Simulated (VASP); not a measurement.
OSZICAR of a VASP run on Rb (bcc):

File OSZICAR:
```
       N       E                     dE             d eps       ncg     rms          rms(c)
DAV:   1     0.538229802822E+02    0.53823E+02   -0.29158E+03    16   0.615E+02
DAV:   2     0.406569559377E+00   -0.53416E+02   -0.53416E+02    16   0.126E+02
DAV:   3    -0.191733581752E+01   -0.23239E+01   -0.23239E+01    16   0.358E+01
DAV:   4    -0.195494288406E+01   -0.37607E-01   -0.37607E-01    32   0.496E+00
DAV:   5    -0.195496267799E+01   -0.19794E-04   -0.19794E-04    24   0.124E-01    0.168E-01
DAV:   6    -0.195681086083E+01   -0.18482E-02   -0.35226E-04    32   0.122E-01    0.110E-01
DAV:   7    -0.195845884552E+01   -0.16480E-02   -0.15635E-03    16   0.258E-01    0.286E-02
DAV:   8    -0.195846120348E+01   -0.23580E-05   -0.32399E-05    16   0.442E-02    0.631E-03
DAV:   9    -0.195846187476E+01   -0.67129E-06   -0.88925E-07    32   0.724E-03
   1 F= -.19584619E+01 E0= -.19490587E+01  d E =-.282095E-01
```

Problem. Which electronic solver shows in the log?

Solution. It is blocked Davidson (ALGO = Normal, or the opening steps of other solvers). The INCAR had ALGO = Normal.

Problem. Can the final energy be trusted as converged?

Solution. Only as far as the electronic loop goes, which reached its threshold. The energy is not converged in k-points: Γ alone is far too few for a metal. The run used EDIFF = 1E-6, NELM = 100 (PBE GGA, plane waves, VASP's PBE PAW potentials (set 64)).

The compound is Rb in the bcc structure. The cell was not relaxed at this level. The k-mesh is coarse (spacing up to 1.54 per Å, 2π included), a single point at Γ, so the numbers are not converged in it. The run is one of a series of settings (KPOINTS 1×1×1 Γ-centred mesh against the base run), some of them coarse on purpose.
